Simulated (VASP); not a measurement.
Output of a VASP run:

### OSZICAR
```
       N       E                     dE             d eps       ncg     rms          rms(c)
DAV:   1     0.110694713553E+03    0.11069E+03   -0.85779E+03  1472   0.121E+03
DAV:   2    -0.593916793371E+00   -0.11129E+03   -0.10563E+03  1636   0.282E+02
DAV:   3    -0.504531968499E+01   -0.44514E+01   -0.44306E+01  1766   0.573E+01
DAV:   4    -0.506710674144E+01   -0.21787E-01   -0.21785E-01  1586   0.419E+00
DAV:   5    -0.506722129787E+01   -0.11456E-03   -0.11456E-03  1731   0.283E-01    0.937E+00
DAV:   6    -0.476346447797E+01    0.30376E+00   -0.63529E-01  1841   0.129E+01    0.702E+00
DAV:   7    -0.474923987277E+01    0.14225E-01   -0.15802E-01  1571   0.341E+00    0.287E+00
DAV:   8    -0.474667268548E+01    0.25672E-02   -0.23041E-02  1521   0.227E+00    0.246E-01
DAV:   9    -0.474632747788E+01    0.34521E-03   -0.23975E-03  1671   0.820E-01    0.805E-02
DAV:  10    -0.474631993399E+01    0.75439E-05   -0.15512E-04  1581   0.151E-01    0.301E-02
DAV:  11    -0.474632859274E+01   -0.86587E-05   -0.67339E-05  1561   0.117E-01    0.268E-02
DAV:  12    -0.474632402262E+01    0.45701E-05   -0.19304E-05  1631   0.720E-02    0.572E-03
DAV:  13    -0.474632406296E+01   -0.40342E-07   -0.13516E-06  1033   0.876E-03
   1 F= -.14010696E+01 E0= -.14011210E+01  d E =-.140107E+01
       N       E                     dE             d eps       ncg     rms          rms(c)
DAV:   1    -0.698160994297E+01   -0.22353E+01   -0.49432E+01  1611   0.923E+01    0.104E+01
DAV:   2    -0.452965172886E+01    0.24520E+01   -0.67179E+00  1566   0.416E+01    0.305E+00
DAV:   3    -0.435303840147E+01    0.17661E+00   -0.61034E-01  1526   0.747E+00    0.279E+00
DAV:   4    -0.433593205036E+01    0.17106E-01   -0.36341E-02  1566   0.182E+00    0.114E+00
DAV:   5    -0.433388967796E+01    0.20424E-02   -0.36073E-03  1766   0.844E-01    0.589E-01
DAV:   6    -0.433398482701E+01   -0.95149E-04   -0.15619E-03  1606   0.413E-01    0.722E-02
DAV:   7    -0.433399962967E+01   -0.14803E-04   -0.14291E-04  1756   0.163E-01    0.350E-02
DAV:   8    -0.433400477673E+01   -0.51471E-05   -0.13564E-05  1631   0.256E-02    0.678E-03
DAV:   9    -0.433400477123E+01    0.54988E-08   -0.16094E-06  1091   0.186E-02
   2 F= -.13800508E+01 E0= -.13801082E+01  d E =0.210189E-01
       N       E                     dE             d eps       ncg     rms          rms(c)
DAV:   1    -0.529581116782E+01   -0.96181E+00   -0.14148E+01  1516   0.517E+01    0.730E+00
DAV:   2    -0.469318190302E+01    0.60263E+00   -0.13682E+00  1531   0.192E+01    0.315E+00
DAV:   3    -0.462270439616E+01    0.70478E-01   -0.16359E-01  1566   0.484E+00    0.294E+00
DAV:   4    -0.461064431630E+01    0.12060E-01   -0.19398E-02  1526   0.111E+00    0.521E-01
DAV:   5    -0.460958231835E+01    0.10620E-02   -0.25157E-03  1706   0.812E-01    0.138E-01
DAV:   6    -0.460959648509E+01   -0.14167E-04   -0.54104E-04  1551   0.225E-01    0.432E-02
DAV:   7    -0.460961162584E+01   -0.15141E-04   -0.53235E-05  1736   0.801E-02    0.341E-02
DAV:   8    -0.460961337818E+01   -0.17523E-05   -0.28657E-06  1520   0.193E-02    0.361E-03
DAV:   9    -0.460961352407E+01   -0.14589E-06   -0.70504E-07  1076   0.119E-02
   3 F= -.14512980E+01 E0= -.14513540E+01  d E =-.502284E-01
```

OUTCAR:
```
------------------------ aborting loop because EDIFF is reached ----------------------------------------
  FORCE on cell =-STRESS in cart. coord.  units (eV):
  Direction    XX          YY          ZZ          XY          YZ          ZX
  --------------------------------------------------------------------------------------
  Total        3.1360838      3.1360838      3.1360838      0.0000000      0.0000000     -0.0000000
  in kB       99.2960912     99.2960912     99.2960912      0.0000000      0.0000000     -0.0000000
  external PRESSURE =      -0.7039088 kB  Pullay stress =     100.0000000 kB
  volume of cell :       50.60
      direct lattice vectors                 reciprocal lattice vectors
    -0.000000000  2.935702432  2.935702432    -0.170316989  0.170316989  0.170316989
     2.935702432  0.000000000  2.935702432     0.170316989 -0.170316989  0.170316989
     2.935702432  2.935702432  0.000000000     0.170316989  0.170316989 -0.170316989
  FREE ENERGIE OF THE ION-ELECTRON SYSTEM (eV)
  ---------------------------------------------------
  free  energy   TOTEN  =        -4.6096135241 eV

  energy  without entropy=       -4.6097814668  energy(sigma->0) =       -4.60966950
  enthalpy is  TOTEN    =        -1.4512980275 eV   P V=        3.1583154966

 reached required accuracy - stopping structural energy minimisation
```
(Selected blocks of OUTCAR.)

### POSCAR
```
HgSe
1
    0.0000000000     2.9925166837     2.9925166837
    2.9925166837     0.0000000000     2.9925166837
    2.9925166837     2.9925166837     0.0000000000
Hg Se
1 1
Direct
  0.0000000000   0.0000000000   0.0000000000
  0.2500000000   0.2500000000   0.2500000000
```

Q: Write an INCAR and KPOINTS that could have produced this output.

A: Several could match; the one computed here: the input of the run itself, PBEsol GGA, plane waves, VASP's PBE PAW potentials (set 64).

INCAR:
```
SYSTEM = HgSe
PREC = Accurate; ENCUT = 500; LREAL = .FALSE.
LASPH = .TRUE.
EDIFF = 1E-6; NELM = 100; ALGO = Normal
LMAXMIX = 6
ISMEAR = 1; SIGMA = 0.1
GGA = PS
IBRION = 2; NSW = 40; ISIF = 3
EDIFFG = -0.02; PSTRESS = 100
LWAVE = .FALSE.; LCHARG = .FALSE.
```

File KPOINTS:
```
Automatic mesh
0
Gamma
11 11 11
0 0 0
```

POTCAR, in this order: Hg Se (PBE.64 set). Program: vasp_std.

Energy and stress use the plane-wave basis of the starting cell.

The compound is HgSe in the zinc blende structure. This run relaxes it under an external pressure of 10 GPa. Symmetry was kept, so distortions that lower it aren't found.
